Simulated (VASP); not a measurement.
Data:

Space group Fm-3m (No. 225); a = b = c = 6.808 Å, α = β = γ = 90.00°

```json
[
 {"atom": "Mg", "site": "8c", "symmetry": "-43m", "x": "0.2500", "y": "0.2500", "z": "0.2500"},
 {"atom": "Sn", "site": "4a", "symmetry": "m-3m", "x": "0.0000", "y": "0.0000", "z": "0.0000"}
]
```
(The calculation used a cell of 3 atoms; values per cell refer to that cell.)

All values below come from PBE GGA, VASP's PBE PAW potentials (set 64) (plane waves; VASP). Run with 480 eV cut-off, 8×8×8 Γ-centred mesh, first-order Methfessel-Paxton smearing of 0.10 eV, potentials Mg Sn_d.

Each relaxation starts from this cell; other phases were not tried.

**Question.** The cell is relaxed at 1 GPa. What happens?

**Answer.** The volume per atom goes from 26.29 to 25.70 Å³ (-2.2 %), and the cell becomes a = b = c = 6.7567 Å, α = β = γ = 90.00°, space group Fm-3m.

**Question.** The cell is relaxed at 2 GPa. What happens?

**Answer.** The volume per atom goes from 26.29 to 25.15 Å³ (-4.3 %), and the cell becomes a = b = c = 6.7079 Å, α = β = γ = 90.00°, space group Fm-3m.

Failed runs are left out, and for metals the shear rows, which the mesh's noise covers.

The compound is Mg2Sn in the antifluorite structure.
